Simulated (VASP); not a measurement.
```yaml
crystal:
  lattice:
    - [0.00000, 3.15034, 3.15034]
    - [3.15034, 0.00000, 3.15034]
    - [3.15034, 3.15034, 0.00000]
  atoms:
    - { symbol: Sr, position: [0.00000, 0.00000, 0.00000] }
    - { symbol: Se, position: [0.50000, 0.50000, 0.50000] }
```

All values below come from PBE GGA, VASP's PBE PAW potentials (set 64) (plane waves; VASP). Run with 480 eV cut-off, 8×8×8 Γ-centred mesh, Gaussian smearing of 0.050 eV, potentials Sr_sv Se.

Stress in GPa, positive for a compressed cell; the cube axes lie along x, y and z, and the ions stay on their sites.

```tsv
strain	σxx	σyy	σzz
none	0.02	0.02	0.02
εxx = -1.0 %, εyy = -1.0 %, εzz = -1.0 %	1.35	1.35	1.35
εxx = -0.5 %, εyy = -0.5 %, εzz = -0.5 %	0.67	0.67	0.67
εxx = +1.5 %, εyy = +1.5 %	-1.45	-1.45	-0.42
```

Question: Fit C11 and C12 to these rows, and predict the stress for εxx = +2.0 %, εyy = +2.0 %.

Answer: Least squares on Δσ_i = −C11 ε_i − C12 (ε_j + ε_k) over all components shown gives C11 = 87 GPa and C12 = 18 GPa, and so σxx, σyy, σzz = -2.09, -2.09, -0.71 GPa. The run gave -1.88, -1.88, -0.57 GPa; the difference holds the non-linear terms and numerical noise.

Left out are shears, moved atoms, failed runs and, from the fit, strains over 2.5 %.

The compound is SrSe in the rock salt structure.
